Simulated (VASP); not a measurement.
## Te2W: computed properties

Method: PBEsol GGA, VASP's PBE PAW potentials (set 64) (plane waves; VASP 6.6.1).

- space group: P-3m1 (164)
- cell: a = 3.4967 Å, b = 3.4967 Å, c = 23.4631 Å, α = 90.00°, β = 90.00°, γ = 120.00°
- band gap (over mesh and band path): 1.01 eV
- smallest direct gap (over mesh and band path): 1.14 eV
- band-edge character without spin-orbit coupling: indirect, K to K-Γ at 0.44
- band gap with spin-orbit coupling: 0.88 eV

```xyz
6
Lattice="3.4967 0.0000 0.0000 -1.7483 3.0282 0.0000 0.0000 0.0000 23.4631" Properties=species:S:1:pos:R:3 pbc="T T T"
Te     0.0000     2.0188     5.2981
Te     1.7483     1.0094    18.1650
Te     1.7483     1.0094    21.7934
Te     0.0000     2.0188     1.6697
W      0.0000     2.0188    19.9768
W      1.7483     1.0094     3.4863
```

The cell holds vacuum, so volume and density refer to the whole cell.  The cell holds a wide vacuum, so values per volume refer to the whole cell. Unless said otherwise, spin-orbit coupling is left out, though it shifts the bands of the heavy elements here.

The cell is a bilayer of trigonal-prismatic (2H) WTe2 with vacuum, built from a database entry that may be metastable or hypothetical. The stable bulk form of WTe2 is another one, the distorted, semimetallic Td phase, so these gaps don't apply to it.
